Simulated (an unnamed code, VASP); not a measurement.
# Si2MoN4 in two plane-wave programs, part 2 of 2

One calculation is typed for both programs; each brings its own data sets. How far apart do they land? The cell is taken from a series of runs on this material, whose earlier steps may have relaxed, scaled, displaced or heated it; both programs get it as it stands.

VASP 6.6.1 and the unnamed code.

So far: The starting structure; the unnamed code: single point, PBEsol; VASP: single point, PBEsol; Comparison; the unnamed code: single point, r2SCAN.

### 6. VASP: single point, r2SCAN

Level of this step: r2SCAN, no spin polarisation; plane waves and PAW (Mo_sv, N, Si) (VASP).

The same cell, functional and mesh now go to VASP, with its own data sets.

File INCAR:

```
SYSTEM = Si2MoN4
PREC = Accurate
ENCUT = 580
EDIFF = 1E-06
NELM = 120
ISMEAR = 0
SIGMA = 0.01
LREAL = .FALSE.
ALGO = Normal
METAGGA = R2SCAN
LASPH = .TRUE.
NBANDS = 28
LORBIT = 11
LWAVE = .FALSE.
LCHARG = .FALSE.
ISIF = 2
LDIPOL = .TRUE.
IDIPOL = 3
DIPOL = 0.5 0.5 0.5
LVHAR = .TRUE.
GGA_COMPAT = .FALSE.
EFERMI = MIDGAP
NELMDL = -8
LMIXTAU = .TRUE.
KPAR = 2
```

File POSCAR:

```
Si2MoN4
1.0
    2.8898995582      0.0000000000      0.0000000000
   -1.4449497791      2.5027264318      0.0000000000
    0.0000000000      0.0000000000     37.1000000000
Mo N Si
1 4 2
Direct
    0.0000000000      0.0000000000      0.5000000000
    0.3333333333      0.6666666667      0.5332982287
    0.3333333333      0.6666666667      0.4667017713
    0.6666666667      0.3333333333      0.5939103712
    0.6666666667      0.3333333333      0.4060896288
    0.3333333333      0.6666666667      0.5802011075
    0.3333333333      0.6666666667      0.4197988925
```

File KPOINTS:

```
Automatic mesh
0
Gamma
9 9 1
0 0 0
```

PAW data sets: Mo_sv, N and Si (PBE family, release 64).

Command:

```sh
$ mpirun -np 2 vasp_std
```

Numbers of over 12 decimals in the logs are rounded to 6 here.

Log:

```text
[banner, memory and clock lines left out]
running    2 mpi-ranks, on    1 nodes
[...]
[... a notice as in an earlier step ...]

 LDA part: xc-table for (None), standard interpolation
 POSCAR, INCAR and KPOINTS ok, starting setup
[...]
entering main loop
       N       E                     dE             d eps       ncg     rms          rms(c)
DAV:   1     0.333503599318E+03    0.33350E+03   -0.21855E+04   832   0.132E+03
DAV:   2    -0.709122178090E+02   -0.40442E+03   -0.39756E+03   920   0.314E+02
DAV:   3    -0.110196630487E+03   -0.39284E+02   -0.38981E+02   788   0.101E+02
DAV:   4    -0.111355184861E+03   -0.11586E+01   -0.11546E+01   928   0.195E+01
[...]
DAV:  84    -0.880285440567E+02    0.47555E-03   -0.17987E-04   772   0.123E-01    0.687E-02
DAV:  85    -0.880285358572E+02    0.81995E-05   -0.15423E-06   700   0.802E-03    0.688E-02
DAV:  86    -0.880285352898E+02    0.56738E-06   -0.72677E-07   524   0.793E-03
   1 F= -.88028535E+02 E0= -.88028535E+02  d E =0.000000E+00
```

Hardware: 2 MPI ranks of AMD EPYC 7R43 (Zen 3), shared host.

From OUTCAR (step 6):

```text
  Total        0.7029806      0.7029806      0.2552717     -0.0000000      0.0000000      0.0000000
  in kB        4.1974340      4.1974340      1.5242044     -0.0000000      0.0000000      0.0000000
  external PRESSURE =       3.3063575 kB  Pullay stress =       0.0000000 kB

 POSITION                                       TOTAL-FORCE (eV/Angst)
 -----------------------------------------------------------------------------------
      0.00000      0.00000     18.55000         0.000000     -0.000000     -0.000000
     -0.00000      1.66848     19.78536        -0.000000      0.000000      0.473415
     -0.00000      1.66848     17.31464        -0.000000      0.000000     -0.473415
      1.44495      0.83424     22.03407         0.000000      0.000000     -0.209184
      1.44495      0.83424     15.06593         0.000000     -0.000000      0.209184
     -0.00000      1.66848     21.52546         0.000000     -0.000000      0.118406
     -0.00000      1.66848     15.57454         0.000000     -0.000000     -0.118406
 -----------------------------------------------------------------------------------
    total drift:                                0.000001     -0.000000     -0.000000

  FREE ENERGIE OF THE ION-ELECTRON SYSTEM (eV)
  ---------------------------------------------------
  free  energy   TOTEN  =       -88.0285352898 eV

  energy  without entropy=      -88.0285352898  energy(sigma->0) =      -88.02853529

[... 1 part as in an earlier step ...]

[... 2 further parts left out ...]
[key lines of the parts left out:]
E-fermi :  -0.8070
```

### 7. Comparison

What differs besides the data sets and the points named for the pairs above, as far as they apply: VASP keeps PBE cores, the unnamed code makes them for the functional; fixed occupations in the unnamed code, narrow Gaussian smearing in VASP; the cutoff is 500 eV in the unnamed code and 580 eV in VASP. Total energies have different zeros and are not compared.

Both answers:

| quantity | unnamed code | VASP | difference |
| --- | --- | --- | --- |
| gap on the k mesh (eV) | 1.818 | 1.824 | -0.006 |

A gap on the mesh is an upper bound, since the band edges may lie between its points. VASP's last cycles still show a density residual of 7e-03, so its state may not be settled. Where the cell holds vacuum, a pressure given here is an average over it and none of the material.

### 8. VASP: single point, PBEsol, spin-orbit coupling

With cell and atoms fixed, the geometry can't cause a difference; cores, projectors, grids and the points listed under the comparison can.

File INCAR:

```
SYSTEM = Si2MoN4
PREC = Accurate
ENCUT = 520
EDIFF = 1E-06
NELM = 200
ISMEAR = 0
SIGMA = 0.01
LREAL = .FALSE.
ALGO = Normal
GGA = PS
LNONCOLLINEAR = .TRUE.
MAGMOM = 0 0 0 0 0 0 0 0 0 0 0 0 0 0 0 0 0 0 0 0 0
NBANDS = 56
GGA_COMPAT = .FALSE.
LASPH = .TRUE.
LSORBIT = .TRUE.
LMAXMIX = 4
LORBIT = 11
LWAVE = .FALSE.
LCHARG = .FALSE.
ISIF = 2
LDIPOL = .TRUE.
IDIPOL = 3
DIPOL = 0.5 0.5 0.5
LVHAR = .TRUE.
EFERMI = MIDGAP
NELMDL = -8
KPAR = 2
```

POSCAR is that of step 6.

KPOINTS is that of step 6.

Command:

```sh
$ mpirun -np 2 vasp_ncl
```

Log:

```text
[banner, memory and clock lines left out]
running    2 mpi-ranks, on    1 nodes
[...]
[... a notice as in an earlier step ...]

 LDA part: xc-table for (Slater+PW92), standard interpolation
 POSCAR, INCAR and KPOINTS ok, starting setup
[...]
entering main loop
       N       E                     dE             d eps       ncg     rms          rms(c)
DAV:   1     0.388752703865E+03    0.38875E+03   -0.20096E+04  2504   0.121E+03
DAV:   2    -0.266433878907E+02   -0.41540E+03   -0.40118E+03  2976   0.316E+02
DAV:   3    -0.730214975430E+02   -0.46378E+02   -0.45903E+02  2544   0.106E+02
DAV:   4    -0.746589575083E+02   -0.16375E+01   -0.16274E+01  2736   0.228E+01
[...]
DAV:  26    -0.653280351896E+02   -0.85529E-05   -0.39155E-07  1816   0.221E-03    0.364E-04
DAV:  27    -0.653280379051E+02   -0.27155E-05   -0.61648E-08  1632   0.122E-03    0.365E-04
DAV:  28    -0.653280388760E+02   -0.97086E-06   -0.21557E-08  1568   0.558E-04
   1 F= -.65328039E+02 E0= -.65328039E+02  d E =0.000000E+00  mag=     0.0000    -0.0000    -0.0000
```

From OUTCAR (step 8):

```text
  Total        0.1764471      0.1764471      0.1243507      0.0000000      0.0000000      0.0000000
  in kB        1.0535496      1.0535496      0.7424870      0.0000000      0.0000000      0.0000000
  external PRESSURE =       0.9498620 kB  Pullay stress =       0.0000000 kB

 POSITION                                       TOTAL-FORCE (eV/Angst)
 -----------------------------------------------------------------------------------
      0.00000      0.00000     18.55000        -0.000000      0.000000     -0.000000
     -0.00000      1.66848     19.78536         0.000000      0.000000      0.011134
     -0.00000      1.66848     17.31464         0.000000      0.000000     -0.011134
      1.44495      0.83424     22.03407        -0.000000      0.000000      0.003448
      1.44495      0.83424     15.06593         0.000000     -0.000000     -0.003448
     -0.00000      1.66848     21.52546        -0.000000      0.000000      0.023422
     -0.00000      1.66848     15.57454        -0.000000      0.000000     -0.023422
 -----------------------------------------------------------------------------------
    total drift:                               -0.000000      0.000000     -0.000000

  FREE ENERGIE OF THE ION-ELECTRON SYSTEM (eV)
  ---------------------------------------------------
  free  energy   TOTEN  =       -65.3280388760 eV

  energy  without entropy=      -65.3280388760  energy(sigma->0) =      -65.32803888

 magnetization (x)
# of ion       s       p       d       tot
------------------------------------------
    1       -0.000  -0.000   0.000  -0.000
    2        0.000   0.000   0.000   0.000
    3        0.000   0.000   0.000   0.000
    4        0.000  -0.000   0.000  -0.000
    5        0.000  -0.000   0.000  -0.000
    6        0.000   0.000   0.000   0.000
    7        0.000  -0.000   0.000  -0.000
--------------------------------------------------
tot         -0.000  -0.000   0.000  -0.000

 magnetization (y)
# of ion       s       p       d       tot
------------------------------------------
    1        0.000  -0.000  -0.000  -0.000
    2        0.000   0.000   0.000   0.000
    3        0.000   0.000   0.000   0.000
    4        0.000   0.000   0.000   0.000
    5        0.000   0.000   0.000   0.000
    6        0.000   0.000   0.000   0.000
    7        0.000   0.000   0.000   0.000
--------------------------------------------------
tot          0.000   0.000  -0.000   0.000

 magnetization (z)
# of ion       s       p       d       tot
------------------------------------------
    1        0.000   0.000   0.000   0.000
    2        0.000   0.000   0.000   0.000
    3        0.000  -0.000   0.000  -0.000
    4        0.000  -0.000   0.000  -0.000
    5        0.000  -0.000   0.000  -0.000
    6       -0.000   0.000   0.000   0.000
    7        0.000   0.000   0.000   0.000
--------------------------------------------------
tot          0.000  -0.000   0.000  -0.000

[... 1 part as in an earlier step ...]

[... 2 further parts left out ...]
[key lines of the parts left out:]
E-fermi :  -0.7732
```

### 9. The unnamed code: single point, PBEsol, spin-orbit coupling

The same cell, functional and mesh now go to the unnamed code, which takes its cutoff from its data sets.

The cell is taken from a series of runs on this material, whose earlier steps may have relaxed, scaled, displaced or heated it; both programs get it as it stands.

File input.yaml:

```yaml
crystal:
  lattice:
    - [2.8898995582, 0.0, 0.0]
    - [-1.4449497791, 2.5027264318, 0.0]
    - [0.0, 0.0, 37.1]
  atoms:
    - { symbol: Mo, position: [0.0, 0.0, 0.5] }
    - { symbol: "N", position: [0.3333333333, 0.6666666667, 0.5332982287] }
    - { symbol: "N", position: [0.3333333333, 0.6666666667, 0.4667017713] }
    - { symbol: Si, position: [0.3333333333, 0.6666666667, 0.5802011075] }
    - { symbol: Si, position: [0.3333333333, 0.6666666667, 0.4197988925] }
    - { symbol: "N", position: [0.6666666667, 0.3333333333, 0.5939103712] }
    - { symbol: "N", position: [0.6666666667, 0.3333333333, 0.4060896288] }
  periodic: [true, true, false]
kpoints:
  mp_grid: { grid: [9, 9, 1] }
  band_path:
    path:
      - [0, 0, 0]
      - [0.5, 0, 0]
      - [0.3333333333333, 0.3333333333333, 0]
      - [0, 0, 0]
    npoints: 10
hamiltonian:
  xc: pbesol
scf:
  occupations: { method: fixed }
  n_extra_bands: 12
magnetization:
  noncollinear: true
  spin_orbit: true
output:
  eigenvalues: true
  write_density: true
  write_potential: true
  elf: true
  volumetric_format: npy
```

Command:

```sh
$ dft run input.yaml --threads 3 --pin off --max-ram 92160MiB --backend cuda --events-out ev --progress --plain --runs-dir out --devices 1 --max-vram 13GiB
```

Log:

```text
[...]
GPUs: using 1 of 1 available (devices: 1).
[...]
non-collinear run that drives no moment, with spin-orbit: no starting moment large enough to seed its density (crystal.atoms[].spin), no starting occupations that ask for one, no magnetisation constraint and no magnetic field, so the semilocal B_xc is pinned to zero
[...]
GPU FFT provider: cuFFT
[...]
k-point 0: bands = [... 38 lower, -7.7598, -7.7598, -5.3843, -5.3843, -2.6070, -2.6070, -2.5163, -2.5163, ... 8 higher]
  k-point 1: bands = [... 38 lower, -7.5594, -7.5594, -5.6478, -5.6478, -2.7523, -2.7523, -2.5928, -2.5928, ... 8 higher]
  k-point 2: bands = [... 38 lower, -7.6880, -7.6880, -6.3892, -6.3892, -2.7004, -2.7004, -2.6142, -2.6142, ... 8 higher]
  k-point 11: bands = [... 38 lower, -7.6815, -7.6515, -5.8198, -5.6911, -3.6588, -3.6560, -1.3488, -1.1651, ... 8 higher]
[key lines of the parts left out:]
SCF converged after 11 iterations
Magnetization: |M| = 0.0000 μB,  M = (+0.0000, +0.0000, +0.0000) μB
Free energy (F): -7663.047066 eV
Fermi energy:    -5.384330 eV
```

Run time: 9.7 s. Hardware: 1 × NVIDIA H100 80GB HBM3 (shared by up to 6 runs) with 3 threads of AMD EPYC 7R13 (Zen 3), shared host; peak memory 1.4 GiB.

### 10. Differences

What differs besides the data sets and the points named for the pairs above, as far as they apply: spin-orbit coupling enters by fully relativistic files in the unnamed code and inside the spheres in VASP. Total energies have different zeros and are not compared.

The two programs side by side:

| quantity | unnamed code | VASP | difference |
| --- | --- | --- | --- |
| gap on the k mesh (eV) | 1.726 | 1.727 | -0.001 |

A gap on the mesh is an upper bound, since the band edges may lie between its points. Where the cell holds vacuum, a pressure given here is an average over it and none of the material.

### 11. Summary of results

```yaml
difference_in_gap_on_the_k_mesh_single_point_pbesol: -0.0020 eV
difference_in_gap_on_the_k_mesh_single_point_r2scan: -0.0064 eV
difference_in_gap_on_the_k_mesh_single_point_pbesol_spin_orbit_coupling: -0.0011 eV
```

**Reading.** The difference in gap on the k mesh is -0.0064 eV (single point, r2SCAN), within the 0.08 eV picked in this series as the mark of a large difference. Such differences can come from data sets, numerical settings and the points named under the comparisons, not from the functional's error against experiment.

[Lines on the potential files, build, host, timing and source positions are cut from VASP's logs without a mark.]

[Logs are printed without paths, hosts, clocks, repeated set-up lines and the standing remarks that a program may print on its own settings, such as how far it seeks lower states.]

[Hosts, paths, dates, database ids (printed as entryN), source tags and the programs' standing remarks are cut or masked in the printed files.]

[VASP runs that did not converge can be left out without a line of their own.]
